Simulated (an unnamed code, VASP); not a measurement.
**LiHgBr3: VASP beside the unnamed code**

One calculation is typed for both programs; each brings its own data sets. How far apart do they land? The cell is generated by rule, not measured, and may not be a known phase. The cell is taken from a series of runs on this material, whose earlier steps may have relaxed, scaled, displaced or heated it; both programs get it as it stands.

Calculated with the unnamed code; plane waves, with VASP 6.6.1 beside it; PBEsol.

The structure was built from a prototype and need not be the compound's stable phase.

### 1. The starting structure

The structure is cubic, space group Pm-3m (No. 221). The conventional cell has a = 5.459 Å, b = 5.459 Å, c = 5.459 Å, α = 90.00°, β = 90.00°, γ = 90.00°. Li has 12 Br at 3.86 Å nearest. Nearest to Hg lie 6 Br at 2.73 Å. Nearest to Br lie 2 Hg at 2.73 Å. Farther neighbours and most contacts between anions are not listed.

### 2. VASP: zone-centre phonons, PBEsol

Second derivatives magnify differences that forces hide, and they need a tight electronic threshold.

Lines of VASP's logs that name or quote its potential files are left out.

Contents of INCAR:

```
SYSTEM = LiHgBr3
PREC = Accurate
ENCUT = 750
EDIFF = 1E-08
NELM = 120
ISMEAR = 1
SIGMA = 0.2
LREAL = .FALSE.
ALGO = Normal
GGA = PS
NBANDS = 24
LORBIT = 11
LWAVE = .FALSE.
LCHARG = .FALSE.
ISIF = 2
IBRION = 8
LASPH = .TRUE.
GGA_COMPAT = .FALSE.
KPAR = 2
```

Contents of POSCAR:

```
LiHgBr3
1.0
    5.4589240501      0.0000000000      0.0000000000
    0.0000000000      5.4589240501      0.0000000000
    0.0000000000      0.0000000000      5.4589240501
Li Hg Br
1 1 3
Direct
    0.0000000000      0.0000000000      0.0000000000
    0.5000000000      0.5000000000      0.5000000000
    0.0000000000      0.5000000000      0.5000000000
    0.5000000000      0.0000000000      0.5000000000
    0.5000000000      0.5000000000      0.0000000000
```

Contents of KPOINTS:

```
Automatic mesh
0
Gamma
8 8 8
0 0 0
```

Potentials, in the order of the species: Li_sv, Hg and Br (PBE family, release 64).

The run is started by

```console
> mpirun -np 2 vasp_std
```

Numbers of over 12 decimals in the logs are rounded to 6 here.

Output:

```text
[banner, memory and clock lines left out]
running    2 mpi-ranks, on    1 nodes
 distrk:  each k-point on    1 cores,    2 groups
 distr:  one band on    1 cores,    1 groups

 POSCAR found type information on POSCAR LiHgBr
 POSCAR found :  3 types and       5 ions
|                                                                             |
|               ----> ADVICE to this user running VASP <----                  |
|                                                                             |
|     You enforced a specific xc type in the INCAR file but a different       |
|     [... a line on the potential file left out ...]
|     I HOPE YOU KNOW WHAT YOU ARE DOING!                                     |
|                                                                             |

 LDA part: xc-table for (Slater+PW92), standard interpolation
 POSCAR, INCAR and KPOINTS ok, starting setup
 FFT: planning ... GRIDC
 FFT: planning ... GRID_SOFT
 FFT: planning ... GRID
 WAVECAR not read
 entering main loop
       N       E                     dE             d eps       ncg     rms          rms(c)
DAV:   1     0.289935380746E+03    0.28994E+03   -0.17721E+04  1680   0.172E+03
DAV:   2     0.133286158001E+02   -0.27661E+03   -0.26439E+03  2128   0.305E+02
DAV:   3    -0.107177750872E+02   -0.24046E+02   -0.23913E+02  2040   0.874E+01
DAV:   4    -0.117903055438E+02   -0.10725E+01   -0.10696E+01  2880   0.144E+01
DAV:   5    -0.118031478307E+02   -0.12842E-01   -0.12839E-01  2008   0.167E+00    0.106E+01
DAV:   6    -0.110052869109E+02    0.79786E+00   -0.14674E+00  2096   0.147E+01    0.809E+00
DAV:   7    -0.109353763195E+02    0.69911E-01   -0.78292E-01  2160   0.537E+00    0.344E+00
DAV:   8    -0.109326175208E+02    0.27588E-02   -0.15800E-01  1960   0.403E+00    0.837E-01
DAV:   9    -0.109312075788E+02    0.14099E-02   -0.24393E-02  2120   0.183E+00    0.280E-01
DAV:  10    -0.109320991932E+02   -0.89161E-03   -0.47181E-03  2160   0.599E-01    0.133E-01
DAV:  11    -0.109322681765E+02   -0.16898E-03   -0.12738E-03  2160   0.300E-01    0.119E-01
DAV:  12    -0.109321757927E+02    0.92384E-04   -0.66722E-04  1968   0.232E-01    0.250E-02
DAV:  13    -0.109321791985E+02   -0.34058E-05   -0.46654E-05  2176   0.405E-02    0.177E-02
DAV:  14    -0.109321785378E+02    0.66076E-06   -0.24977E-06  2136   0.140E-02    0.856E-03
DAV:  15    -0.109321782385E+02    0.29926E-06   -0.15679E-06  2040   0.905E-03    0.179E-03
DAV:  16    -0.109321783033E+02   -0.64841E-07   -0.12640E-07  2064   0.246E-03    0.666E-04
DAV:  17    -0.109321783028E+02    0.56389E-09   -0.31740E-09  1256   0.406E-04
   1 F= -.10932178E+02 E0= -.10932914E+02  d E =0.220828E-02
 Linear response reoptimize wavefunctions to high precision
DAV:   1    -0.109321783102E+02   -0.74137E-08   -0.19946E-09  1264   0.459E-04
DAV:   2    -0.109321783102E+02   -0.25011E-10   -0.36841E-10  1080   0.139E-04
 Linear response DOF=           4
 Linear response progress:
  Degree of freedom:   1/  4
       N       E                     dE             d eps       ncg     rms          rms(c)
RMM:   1    -0.145446503861E+00   -0.14545E+00   -0.10246E+00  4830   0.513E+00
RMM:   2    -0.147809605846E+00   -0.23631E-02   -0.16467E-02  7226   0.358E-01    0.181E-01
RMM:   3    -0.147282852157E+00    0.52675E-03   -0.31838E-03  7447   0.150E-01    0.102E-01
RMM:   4    -0.146677336792E+00    0.60552E-03   -0.97697E-05  6931   0.435E-02    0.748E-03
RMM:   5    -0.146753259138E+00   -0.75922E-04   -0.19322E-05  7747   0.178E-02    0.274E-03
RMM:   6    -0.147039502208E+00   -0.28624E-03   -0.88101E-06  6961   0.126E-02    0.584E-04
RMM:   7    -0.147044018790E+00   -0.45166E-05   -0.53578E-06  7799   0.581E-03    0.336E-04
RMM:   8    -0.147045270754E+00   -0.12520E-05   -0.41087E-06  7893   0.423E-03    0.157E-04
RMM:   9    -0.147041796918E+00    0.34738E-05   -0.31453E-06  7968   0.319E-03    0.146E-04
RMM:  10    -0.147038896349E+00    0.29006E-05   -0.23319E-06  8093   0.256E-03    0.120E-04
RMM:  11    -0.147038506742E+00    0.38961E-06   -0.17415E-06  7922   0.204E-03    0.691E-05
RMM:  12    -0.147038176451E+00    0.33029E-06   -0.12726E-06  7179   0.168E-03    0.108E-05
RMM:  13    -0.147038275650E+00   -0.99199E-07   -0.94109E-07  8156   0.134E-03    0.634E-05
RMM:  14    -0.147038060297E+00    0.21535E-06   -0.68953E-07  7339   0.109E-03    0.144E-04
RMM:  15    -0.147038515059E+00   -0.45476E-06   -0.51519E-07  7150   0.904E-04    0.102E-04
RMM:  16    -0.147038564735E+00   -0.49676E-07   -0.38661E-07  7659   0.737E-04    0.111E-04
RMM:  17    -0.147038539399E+00    0.25335E-07   -0.29299E-07  6956   0.609E-04    0.141E-04
RMM:  18    -0.147038594902E+00   -0.55502E-07   -0.22529E-07  6582   0.510E-04    0.146E-04
RMM:  19    -0.147038596049E+00   -0.11467E-08   -0.17207E-07  5216   0.426E-04    0.162E-04
RMM:  20    -0.147038596253E+00   -0.20462E-09   -0.13530E-07  4117   0.360E-04    0.173E-04
RMM:  21    -0.147038600126E+00   -0.38723E-08   -0.10529E-07  3785   0.305E-04    0.184E-04
RMM:  22    -0.147038613840E+00   -0.13714E-07   -0.84377E-08  4807   0.261E-04    0.190E-04
 first order change of Fermi-energy  -0.14683E-04
 force on displaced ion       1 direction 1 :   0.704   0.000  -0.000
 Linear response progress:
  Degree of freedom:   2/  4
       N       E                     dE             d eps       ncg     rms          rms(c)
RMM:   1    -0.387087399967E+00   -0.38709E+00   -0.12685E-01  6240   0.209E+00
RMM:   2    -0.385519107058E+00    0.15683E-02   -0.39621E-03  5827   0.309E-01    0.111E-01
RMM:   3    -0.384957264392E+00    0.56184E-03   -0.29672E-04  6537   0.580E-02    0.693E-02
RMM:   4    -0.384281622250E+00    0.67564E-03   -0.70940E-05  6563   0.349E-02    0.982E-03
RMM:   5    -0.384270630011E+00    0.10992E-04   -0.54111E-06  6840   0.956E-03    0.223E-03
RMM:   6    -0.384270988342E+00   -0.35833E-06   -0.43850E-07  7357   0.255E-03    0.112E-03
RMM:   7    -0.384273946456E+00   -0.29581E-05   -0.10894E-07  7127   0.128E-03    0.179E-04
RMM:   8    -0.384275791297E+00   -0.18448E-05   -0.35611E-08  7631   0.524E-04    0.638E-05
RMM:   9    -0.384275501340E+00    0.28996E-06   -0.13726E-07  7530   0.297E-04    0.518E-05
RMM:  10    -0.384275626098E+00   -0.12476E-06   -0.12184E-07  8095   0.184E-04    0.777E-06
RMM:  11    -0.384275657078E+00   -0.30980E-07   -0.99975E-08  8174   0.122E-04    0.862E-06
RMM:  12    -0.384275651142E+00    0.59361E-08   -0.96189E-08  8343   0.983E-05    0.220E-06
 first order change of Fermi-energy   0.99906E-04
 force on displaced ion       2 direction 1 :  -4.031  -0.000   0.000
 Linear response progress:
  Degree of freedom:   3/  4
       N       E                     dE             d eps       ncg     rms          rms(c)
RMM:   1    -0.146749025591E+00   -0.14675E+00    0.10645E-01  7392   0.153E+00
RMM:   2    -0.146387707721E+00    0.36132E-03   -0.36481E-03  6093   0.258E-01    0.122E-01
RMM:   3    -0.146675464103E+00   -0.28776E-03   -0.43726E-04  6383   0.681E-02    0.642E-02
RMM:   4    -0.146901105325E+00   -0.22564E-03   -0.82684E-05  6474   0.322E-02    0.136E-02
RMM:   5    -0.146888055143E+00    0.13050E-04   -0.69179E-06  6995   0.110E-02    0.202E-03
RMM:   6    -0.146885819123E+00    0.22360E-05   -0.13284E-06  7522   0.277E-03    0.928E-04
RMM:   7    -0.146886248879E+00   -0.42976E-06    0.17376E-06  7307   0.142E-03    0.506E-04
RMM:   8    -0.146887114081E+00   -0.86520E-06   -0.36852E-06  7707   0.526E-04    0.862E-05
RMM:   9    -0.146887595205E+00   -0.48112E-06    0.60640E-06  7904   0.262E-04    0.289E-05
RMM:  10    -0.146887584433E+00    0.10772E-07    0.23104E-06  8209   0.133E-04    0.109E-05
RMM:  11    -0.146887566494E+00    0.17939E-07    0.14876E-06  8241   0.888E-05    0.563E-06
RMM:  12    -0.146887539764E+00    0.26731E-07    0.42029E-07  8207   0.711E-05    0.193E-06
RMM:  13    -0.146887537147E+00    0.26164E-08    0.23193E-07  7618   0.642E-05    0.676E-07
RMM:  14    -0.146887538654E+00   -0.15071E-08    0.79819E-08  6115   0.612E-05    0.382E-07
 first order change of Fermi-energy  -0.44720E-03
 force on displaced ion       3 direction 1 :  -7.011   0.000   0.000
 Linear response progress:
  Degree of freedom:   4/  4
       N       E                     dE             d eps       ncg     rms          rms(c)
RMM:   1    -0.150296527858E+00   -0.15030E+00    0.65346E-02 12789   0.146E+00
RMM:   2    -0.149476068268E+00    0.82046E-03   -0.23252E-03 10286   0.226E-01    0.405E-02
RMM:   3    -0.149665273533E+00   -0.18921E-03   -0.15665E-04 11466   0.472E-02    0.230E-02
RMM:   4    -0.149936520512E+00   -0.27125E-03   -0.36265E-05 11100   0.239E-02    0.549E-03
RMM:   5    -0.149948972234E+00   -0.12452E-04   -0.32248E-06 12274   0.716E-03    0.351E-03
RMM:   6    -0.149934248964E+00    0.14723E-04   -0.73798E-07 11519   0.394E-03    0.596E-04
RMM:   7    -0.149937251136E+00   -0.30022E-05   -0.14106E-06 12974   0.137E-03    0.382E-04
RMM:   8    -0.149936567451E+00    0.68369E-06    0.68707E-06 12698   0.816E-04    0.142E-04
RMM:   9    -0.149937220988E+00   -0.65354E-06    0.26917E-06 12842   0.451E-04    0.525E-05
RMM:  10    -0.149936817516E+00    0.40347E-06    0.23631E-06 13568   0.232E-04    0.252E-05
RMM:  11    -0.149936927432E+00   -0.10992E-06   -0.94192E-07 14321   0.125E-04    0.621E-06
RMM:  12    -0.149936901072E+00    0.26361E-07    0.16323E-07 14094   0.898E-05    0.346E-06
RMM:  13    -0.149936878310E+00    0.22762E-07   -0.27586E-07 13661   0.774E-05    0.153E-06
RMM:  14    -0.149936884067E+00   -0.57579E-08   -0.24151E-07 12735   0.728E-05    0.754E-07
RMM:  15    -0.149936886287E+00   -0.22192E-08   -0.29455E-07  9295   0.711E-05    0.252E-07
RMM:  16    -0.149936886918E+00   -0.63086E-09   -0.29627E-07  7468   0.707E-05    0.517E-08
 first order change of Fermi-energy   0.27323E-03
 force on displaced ion       3 direction 2 :   0.000   0.136   0.000
 Linear response finished
```

Hardware: 2 MPI ranks of AMD EPYC 9R45 (Zen 5), shared host.

[end of part 1 of 2]

[Lines on the potential files, build, host, timing and source positions are cut from VASP's logs without a mark.]

[Logs are printed without paths, hosts, clocks, repeated set-up lines and the standing remarks that a program may print on its own settings, such as how far it seeks lower states.]

[Hosts, paths, dates, database ids (printed as entryN), source tags and the programs' standing remarks are cut or masked in the printed files.]

[VASP runs that did not converge can be left out without a line of their own.]
